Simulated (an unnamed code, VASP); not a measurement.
# ZrC in two plane-wave programs, part 2 of 2

Wanted: the spread between two codes on one cell, functional and k mesh. The cell is generated by rule, not measured, and may not be a known phase. The cell is taken from a series of runs on this material, whose earlier steps may have relaxed, scaled, displaced or heated it; both programs get it as it stands.

VASP 6.6.1 and the unnamed code.

So far: Set-up; the unnamed code: zone-centre phonons, LDA.

## (3) VASP: zone-centre phonons, LDA

Level of this step: LDA; plane waves and PAW (Zr_sv, C); invented cell (VASP).

The same cell, functional (in two slightly different forms), mesh and smearing now go to VASP, with its own data sets.

Lines of VASP's logs that name or quote its potential files are left out.

INCAR

```
SYSTEM = ZrC
PREC = Accurate
ENCUT = 600
EDIFF = 1E-08
NELM = 120
ISMEAR = 1
SIGMA = 0.15
LREAL = .FALSE.
ALGO = Normal
GGA = CA
NBANDS = 14
LASPH = .TRUE.
LORBIT = 11
LWAVE = .FALSE.
LCHARG = .FALSE.
ISIF = 2
IBRION = 8
GGA_COMPAT = .FALSE.
KPAR = 2
```

POSCAR

```
ZrC
1.0
    2.8705367897      0.0000000000      0.0000000000
    0.0000000000      2.8705367897      0.0000000000
    0.0000000000      0.0000000000      2.8705367897
Zr C
1 1
Direct
    0.0000000000      0.0000000000      0.0000000000
    0.5000000000      0.5000000000      0.5000000000
```

KPOINTS

```
Automatic mesh
0
Gamma
12 12 12
0 0 0
```

The projector-augmented-wave data sets are Zr_sv and C (LDA family, release 64).

Command:

```sh
$ mpirun -np 2 vasp_std
```

Numbers of over 12 decimals in the logs are rounded to 6 here.

What it wrote:

```text
[banner, memory and clock lines left out]
running    2 mpi-ranks, on    1 nodes
 distrk:  each k-point on    1 cores,    2 groups
 distr:  one band on    1 cores,    1 groups

 POSCAR found type information on POSCAR ZrC
 POSCAR found :  2 types and       2 ions
 LDA part: xc-table for (Slater(with rela. corr.)+CA(PZ))
 , standard interpolation
 POSCAR, INCAR and KPOINTS ok, starting setup
 FFT: planning ... GRIDC
 FFT: planning ... GRID_SOFT
 FFT: planning ... GRID
 WAVECAR not read
 entering main loop
       N       E                     dE             d eps       ncg     rms          rms(c)
DAV:   1     0.111764274381E+03    0.11176E+03   -0.95319E+03  2352   0.130E+03
DAV:   2    -0.174995165350E+02   -0.12926E+03   -0.12135E+03  2946   0.321E+02
DAV:   3    -0.222661911778E+02   -0.47667E+01   -0.47029E+01  3492   0.543E+01
DAV:   4    -0.223790886650E+02   -0.11290E+00   -0.11279E+00  2914   0.772E+00
DAV:   5    -0.223818002475E+02   -0.27116E-02   -0.27111E-02  3304   0.822E-01    0.195E+01
DAV:   6    -0.195965199998E+02    0.27853E+01   -0.76120E+00  2672   0.256E+01    0.841E+00
DAV:   7    -0.188982643280E+02    0.69826E+00   -0.14401E+00  2698   0.992E+00    0.722E+00
DAV:   8    -0.188801535708E+02    0.18111E-01   -0.26271E-01  3072   0.467E+00    0.270E+00
DAV:   9    -0.188637813239E+02    0.16372E-01   -0.24240E-02  2732   0.170E+00    0.267E-01
DAV:  10    -0.188637919938E+02   -0.10670E-04   -0.31859E-03  3408   0.552E-01    0.935E-02
DAV:  11    -0.188637139554E+02    0.78038E-04   -0.15931E-04  2760   0.123E-01    0.433E-02
DAV:  12    -0.188637068229E+02    0.71325E-05   -0.18586E-05  2822   0.305E-02    0.214E-02
DAV:  13    -0.188637041641E+02    0.26588E-05   -0.32298E-06  2904   0.196E-02    0.263E-03
DAV:  14    -0.188637042066E+02   -0.42475E-07   -0.32563E-07  3308   0.481E-03    0.153E-03
DAV:  15    -0.188637041823E+02    0.24301E-07   -0.29505E-08  2862   0.166E-03    0.421E-04
DAV:  16    -0.188637041825E+02   -0.17712E-09   -0.21494E-09  1614   0.441E-04
   1 F= -.18863704E+02 E0= -.18863233E+02  d E =-.141482E-02
 Linear response reoptimize wavefunctions to high precision
DAV:   1    -0.188637041822E+02    0.27603E-09   -0.94232E-10  2034   0.320E-04
DAV:   2    -0.188637041822E+02   -0.11369E-10   -0.24134E-10  1542   0.145E-04
 Linear response DOF=           2
 Linear response progress:
  Degree of freedom:   1/  2
       N       E                     dE             d eps       ncg     rms          rms(c)
RMM:   1    -0.661587108971E+00   -0.66159E+00    0.25288E+00  6248   0.143E+01
RMM:   2    -0.613621296893E+00    0.47966E-01   -0.16923E-01  8602   0.265E+00    0.166E-01
RMM:   3    -0.615570681897E+00   -0.19494E-02   -0.26579E-02  9734   0.764E-01    0.545E-02
RMM:   4    -0.616978993546E+00   -0.14083E-02   -0.47289E-03 11737   0.271E-01    0.257E-02
RMM:   5    -0.617273483978E+00   -0.29449E-03   -0.39240E-04 11699   0.846E-02    0.153E-02
RMM:   6    -0.617223640580E+00    0.49843E-04   -0.71329E-05 11675   0.378E-02    0.135E-03
RMM:   7    -0.617198948651E+00    0.24692E-04   -0.11613E-05 11905   0.141E-02    0.152E-03
RMM:   8    -0.617197012426E+00    0.19362E-05   -0.31150E-06 12626   0.594E-03    0.109E-03
RMM:   9    -0.617197635768E+00   -0.62334E-06   -0.39843E-07 12544   0.272E-03    0.680E-04
RMM:  10    -0.617201751519E+00   -0.41158E-05   -0.42577E-07 11727   0.171E-03    0.435E-04
RMM:  11    -0.617199841988E+00    0.19095E-05    0.12421E-07 11763   0.896E-04    0.655E-05
RMM:  12    -0.617199864809E+00   -0.22821E-07   -0.10911E-07 13152   0.468E-04    0.361E-05
RMM:  13    -0.617200021555E+00   -0.15675E-06   -0.27837E-08 13438   0.279E-04    0.117E-05
RMM:  14    -0.617200071000E+00   -0.49446E-07   -0.80391E-08 13287   0.185E-04    0.869E-06
RMM:  15    -0.617200047909E+00    0.23091E-07   -0.25768E-09 12757   0.128E-04    0.242E-06
RMM:  16    -0.617200080866E+00   -0.32957E-07   -0.11100E-08 12904   0.949E-05    0.166E-06
RMM:  17    -0.617200078158E+00    0.27076E-08    0.62009E-09 10803   0.756E-05    0.210E-06
 first order change of Fermi-energy   0.20316E-03
 force on displaced ion       1 direction 1 :  -2.087   0.000   0.000
 Linear response progress:
  Degree of freedom:   2/  2
       N       E                     dE             d eps       ncg     rms          rms(c)
RMM:   1    -0.117993491755E+00   -0.11799E+00   -0.15923E-02 11978   0.156E+00
RMM:   2    -0.114315305678E+00    0.36782E-02   -0.44938E-03  9920   0.339E-01    0.125E-01
RMM:   3    -0.114711667372E+00   -0.39636E-03   -0.87720E-04  9060   0.152E-01    0.589E-02
RMM:   4    -0.115441774554E+00   -0.73011E-03   -0.35285E-04  9359   0.100E-01    0.163E-02
RMM:   5    -0.115487105723E+00   -0.45331E-04   -0.31260E-05  9654   0.317E-02    0.444E-03
RMM:   6    -0.115496559352E+00   -0.94536E-05   -0.56881E-06 10387   0.994E-03    0.177E-03
RMM:   7    -0.115494129546E+00    0.24298E-05   -0.11706E-06 10277   0.408E-03    0.443E-04
RMM:   8    -0.115490764750E+00    0.33648E-05   -0.43946E-07 10818   0.186E-03    0.171E-04
RMM:   9    -0.115491259387E+00   -0.49464E-06    0.28063E-07 11477   0.796E-04    0.371E-05
RMM:  10    -0.115491324753E+00   -0.65366E-07    0.98298E-08 11593   0.368E-04    0.161E-05
RMM:  11    -0.115491284644E+00    0.40109E-07    0.51010E-08 11756   0.195E-04    0.353E-06
RMM:  12    -0.115491298375E+00   -0.13731E-07   -0.70263E-08 11852   0.111E-04    0.227E-06
RMM:  13    -0.115491287295E+00    0.11081E-07   -0.31027E-09 11608   0.683E-05    0.137E-06
RMM:  14    -0.115491270149E+00    0.17145E-07   -0.45511E-08 11092   0.486E-05    0.129E-06
RMM:  15    -0.115491281809E+00   -0.11660E-07   -0.14700E-08 10493   0.378E-05    0.495E-07
RMM:  16    -0.115491278510E+00    0.32993E-08   -0.14740E-08  8252   0.315E-05    0.149E-07
 first order change of Fermi-energy  -0.27093E-03
 force on displaced ion       2 direction 1 :  -2.087   0.000  -0.000
 Linear response finished
```

Hardware: 2 MPI ranks of Intel Xeon Platinum 8488C (Sapphire Rapids), shared host.

From OUTCAR (step 3):

```text
ion  position               nearest neighbor table
   1  0.000  0.000  0.000-   2 2.49   2 2.49   2 2.49   2 2.49   2 2.49   2 2.49   2 2.49   2 2.49

  LATTYP: Found a simple cubic cell.
 ALAT       =     2.8705367897

 Subroutine GETGRP returns: Found 48 space group operations
 (whereof 48 operations were pure point group operations)

The static configuration has the point symmetry O_h .

 Found     84 irreducible k-points:

   k-points           NKPTS =     84   k-points in BZ     NKDIM =     84   number of bands    NBANDS=     14

   dimension x,y,z NGX =    24 NGY =   24 NGZ =   24
   dimension x,y,z NGXF=    48 NGYF=   48 NGZF=   48

   ENCUT  =  600.0 eV  44.10 Ry    6.64 a.u.   5.73  5.73  5.73*2*pi/ulx,y,z

   NELECT =      16.0000    total number of electrons

 k-points in reciprocal lattice and weights: Automatic mesh
   0.00000000  0.00000000  0.00000000       0.001
   0.08333333  0.00000000  0.00000000       0.003
   0.16666667  0.00000000  0.00000000       0.003
   0.25000000  0.00000000  0.00000000       0.003
   0.33333333  0.00000000  0.00000000       0.003
   0.41666667  0.00000000  0.00000000       0.003
   0.50000000  0.00000000  0.00000000       0.002
   0.08333333  0.08333333  0.00000000       0.007
   0.16666667  0.08333333  0.00000000       0.014
[...]
0.50000000  0.50000000  0.41666667       0.003
   0.50000000  0.50000000  0.50000000       0.001

 average (electrostatic) potential at core
       1 -71.7747       2 -47.2198

  Total        0.0682572      0.0682572      0.0682572     -0.0000000     -0.0000000     -0.0000000
  in kB        4.6234872      4.6234872      4.6234872     -0.0000000     -0.0000000     -0.0000000
  external PRESSURE =       4.6234872 kB  Pullay stress =       0.0000000 kB

  energy-cutoff  :      600.00
  volume of cell :       23.65
      direct lattice vectors                 reciprocal lattice vectors
     2.870536790  0.000000000  0.000000000     0.348366899  0.000000000  0.000000000
     0.000000000  2.870536790  0.000000000     0.000000000  0.348366899  0.000000000
     0.000000000  0.000000000  2.870536790     0.000000000  0.000000000  0.348366899

 POSITION                                       TOTAL-FORCE (eV/Angst)
 -----------------------------------------------------------------------------------
      0.00000      0.00000      0.00000         0.000000      0.000000      0.000000
      1.43527      1.43527      1.43527         0.000000      0.000000      0.000000
 -----------------------------------------------------------------------------------
    total drift:                                0.000000      0.000000     -0.000000

 Eigenvectors and eigenvalues of the dynamical matrix
 ----------------------------------------------------

   1 f  =    6.931811 THz    43.553853 2PiTHz  231.220328 cm-1    28.667654 meV
             X         Y         Z           dx          dy          dz
      0.000000  0.000000  0.000000    -0.000000   -0.341116   -0.000000
      1.435268  1.435268  1.435268     0.000000    0.940021   -0.000000

   2 f  =    6.931811 THz    43.553853 2PiTHz  231.220328 cm-1    28.667654 meV
             X         Y         Z           dx          dy          dz
      0.000000  0.000000  0.000000     0.000000    0.000000   -0.341116
      1.435268  1.435268  1.435268    -0.000000   -0.000000    0.940021

   3 f  =    6.931811 THz    43.553853 2PiTHz  231.220328 cm-1    28.667654 meV
             X         Y         Z           dx          dy          dz
      0.000000  0.000000  0.000000     0.341116   -0.000000   -0.000000
      1.435268  1.435268  1.435268    -0.940021    0.000000    0.000000

   4 f/i=    0.000148 THz     0.000930 2PiTHz    0.004935 cm-1     0.000612 meV
             X         Y         Z           dx          dy          dz
      0.000000  0.000000  0.000000    -0.000804    0.021224   -0.939781
      1.435268  1.435268  1.435268    -0.000292    0.007702   -0.341029

   5 f/i=    0.000148 THz     0.000930 2PiTHz    0.004935 cm-1     0.000612 meV
             X         Y         Z           dx          dy          dz
      0.000000  0.000000  0.000000     0.704788    0.621879    0.013442
      1.435268  1.435268  1.435268     0.255754    0.225668    0.004878

   6 f/i=    0.000148 THz     0.000930 2PiTHz    0.004935 cm-1     0.000612 meV
             X         Y         Z           dx          dy          dz
      0.000000  0.000000  0.000000    -0.622023    0.704597    0.016445
      1.435268  1.435268  1.435268    -0.225720    0.255685    0.005967

 ELASTIC MODULI CONTR FROM IONIC RELAXATION (kBar)
 Direction    XX          YY          ZZ          XY          YZ          ZX
 --------------------------------------------------------------------------------
 XX           0.0000      0.0000      0.0000      0.0000      0.0000      0.0000
 YY           0.0000      0.0000      0.0000      0.0000      0.0000      0.0000
 ZZ           0.0000      0.0000      0.0000      0.0000      0.0000      0.0000
 XY           0.0000      0.0000      0.0000      0.0000      0.0000      0.0000
 YZ           0.0000      0.0000      0.0000      0.0000      0.0000      0.0000
 ZX           0.0000      0.0000      0.0000      0.0000      0.0000      0.0000
 --------------------------------------------------------------------------------
```

## (4) Comparison

Known differences besides the potentials themselves: the two LDA forms differ slightly; VASP's run holds the zone centre alone; the cutoff is 420 eV in the unnamed code and 600 eV in VASP; VASP's log shows a relativistic correction to its local exchange, the unnamed code's none. Total energies have different zeros and are not compared.

Both answers:

```
                  quantity  unnamed  VASP  difference
optical mode 1 to 3 (cm⁻¹)   224.3  231.2     -3.01 %
```

Modes are paired by rising frequency, not by their patterns, so a pair may set unlike modes beside each other; they are those without the splitting of longitudinal modes.

## (5) What came out

```json
{"r.m.s. difference of the optical zone-centre modes, each program's sorted by frequency (zone-centre phonons, LDA)": "7.0 cm⁻¹", "difference in optical mode 1 to 3 (zone-centre phonons, LDA)": "-3.0 %"}
```

In words: The r.m.s. difference of the optical zone-centre modes, each program's sorted by frequency is 7.0 cm⁻¹ (zone-centre phonons, LDA). Among the rows given in per cent, the largest difference of the zone-centre phonons, LDA pair is in optical mode 1 to 3, -3.0 %. How closely two codes agree says nothing of how well the functional describes the real material.

[Lines on the potential files, build, host, timing and source positions are cut from VASP's logs without a mark.]

[Logs are printed without paths, hosts, clocks, repeated set-up lines and the standing remarks that a program may print on its own settings, such as how far it seeks lower states.]

[Hosts, paths, dates, database ids (printed as entryN), source tags and the programs' standing remarks are cut or masked in the printed files.]

[VASP runs that did not converge can be left out without a line of their own.]
